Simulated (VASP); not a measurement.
## Ga2PN: band structure with PBEsol

Crystal: Ga2PN.

```
CELL_PARAMETERS angstrom
0.00000 -2.48966 -2.48966
-2.48966 0.00000 -2.48966
2.48966 2.48966 -4.97931
ATOMIC_POSITIONS crystal
Ga 0.50000 0.50000 0.50000
Ga 0.00000 0.00000 0.00000
N 0.87500 0.87500 0.37500
P 0.37500 0.37500 0.87500
```

The cell comes from a database or a generator and needn't be the stable form of this composition.

```
Program                : VASP 6.6.1
Task                   : band structure
Functional             : PBEsol
Potentials or basis    : VASP PAW PBE potentials, release 64 (Ga_d, N, P)
Cutoff                 : 520 eV
k mesh                 : 8 × 8 × 8
Occupations            : gaussian, width 0.02 eV
Spin                   : no spin polarisation
Further INCAR settings : ALGO = Normal; EDIFF = 1e-06; NBANDS = 26
```

```
Pressure                : 5.1 GPa
Largest force           : 3.863 eV/Å
Band gap on the k mesh  : 0.35 eV, direct
Band gap along the path : 0.35 eV, direct
```

Forces on the atoms (eV/Å):
```
Ga  -2.230 -2.230  2.230
Ga   2.102  2.102 -2.102
N   -0.073 -0.073  0.073
P    0.201  0.201 -0.201
```

Stress tensor (GPa, compression positive):
```
 5.12 -0.55  0.55
-0.55  5.12  0.55
 0.55  0.55  5.12
```

Levels at the corners of the path, in eV from the valence-band top:
| point | band 14 | band 15 | band 16 | band 17 | band 18 | band 19 | band 20 | band 21 | band 22 | band 23 |
| --- | --- | --- | --- | --- | --- | --- | --- | --- | --- | --- |
| Γ | -1.21 | -1.21 | -0.26 | 0.00 | 0.00 | 0.35 | 3.72 | 4.88 | 4.88 | 6.20 |
| L | -5.59 | -3.61 | -3.13 | -2.31 | -1.97 | 2.62 | 3.56 | 4.25 | 5.90 | 7.05 |
| L | -5.59 | -3.61 | -3.13 | -2.31 | -1.97 | 2.62 | 3.56 | 4.25 | 5.90 | 7.05 |
| B1 | -6.00 | -4.73 | -3.51 | -2.21 | -2.18 | 2.62 | 3.99 | 5.05 | 6.97 | 7.40 |
| B | -6.00 | -4.73 | -3.51 | -2.21 | -2.18 | 2.62 | 3.99 | 5.05 | 6.97 | 7.40 |
| Z | -3.28 | -0.98 | -0.98 | -0.37 | -0.37 | 2.20 | 3.44 | 5.12 | 5.12 | 5.54 |
| Z | -3.28 | -0.98 | -0.98 | -0.37 | -0.37 | 2.20 | 3.44 | 5.12 | 5.12 | 5.54 |
| Γ | -1.21 | -1.21 | -0.26 | 0.00 | 0.00 | 0.35 | 3.72 | 4.88 | 4.88 | 6.20 |
| Γ | -1.21 | -1.21 | -0.26 | 0.00 | 0.00 | 0.35 | 3.72 | 4.88 | 4.88 | 6.20 |
| X | -5.95 | -4.85 | -3.48 | -2.43 | -2.09 | 2.68 | 4.29 | 4.94 | 6.67 | 7.47 |
| Q | -5.95 | -4.85 | -3.48 | -2.43 | -2.09 | 2.68 | 4.29 | 4.94 | 6.67 | 7.47 |
| F | -6.41 | -2.88 | -2.78 | -1.20 | -1.18 | 1.13 | 2.42 | 3.55 | 6.08 | 6.49 |
| F | -6.41 | -2.88 | -2.78 | -1.20 | -1.18 | 1.13 | 2.42 | 3.55 | 6.08 | 6.49 |
| P1 | -6.18 | -2.89 | -2.77 | -1.84 | -1.33 | 1.60 | 2.61 | 3.93 | 6.00 | 6.32 |
| P1 | -6.18 | -2.89 | -2.77 | -1.84 | -1.33 | 1.60 | 2.61 | 3.93 | 6.00 | 6.32 |
| Z | -3.28 | -0.98 | -0.98 | -0.37 | -0.37 | 2.20 | 3.44 | 5.12 | 5.12 | 5.54 |
| L | -5.59 | -3.61 | -3.13 | -2.31 | -1.97 | 2.62 | 3.56 | 4.25 | 5.90 | 7.05 |
| P | -6.18 | -2.89 | -2.77 | -1.84 | -1.33 | 1.60 | 2.61 | 3.93 | 6.00 | 6.32 |

It took 74 s on 1 thread of Intel(R) Xeon(R) 6975P-C (Granite Rapids), with other jobs on the host, peak memory 0.29 GiB.

Caveat: the PAW data sets were made with another functional, which shifts forces and pressure a little. A hybrid or GW would open this gap; PBEsol tends to underestimate it.
